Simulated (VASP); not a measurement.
Given:

```yaml
crystal:
  lattice:
    - [1.90257, -3.29535, 0.00000]
    - [1.90257, 3.29535, 0.00000]
    - [0.00000, 0.00000, 6.24328]
  atoms:
    - { symbol: Zn, position: [0.66667, 0.33333, 0.49978] }
    - { symbol: Zn, position: [0.33333, 0.66667, 0.99978] }
    - { symbol: S, position: [0.66667, 0.33333, 0.87522] }
    - { symbol: S, position: [0.33333, 0.66667, 0.37522] }
```

Level of theory: MS2 meta-GGA, VASP's PBE PAW potentials (set 64) (plane waves; VASP). Numerical set-up: 520 eV cut-off, 8×8×4 Γ-centred mesh, tetrahedra with Blöchl corrections, potentials Zn S.

The cores are frozen, which limits the accuracy of field gradients.

Problem. Give the principal components of the electric field gradient (V/Å²) and the asymmetry η at each nucleus.

Solution. 
| atom | Vxx | Vyy | Vzz | η |
|---|---|---|---|---|
| Zn1 | -1.4 | -1.4 | 2.7 | 0.01 |
| Zn2 | -1.4 | -1.4 | 2.7 | 0.01 |
| S3 | -1.2 | -1.2 | 2.3 | 0.00 |
| S4 | -1.2 | -1.2 | 2.3 | 0.00 |

The compound is ZnS in the wurtzite structure, the high-temperature form. It was relaxed first. Every atom sits on a threefold axis, so η is zero by symmetry, and the 0.01 at Zn is numerical noise.
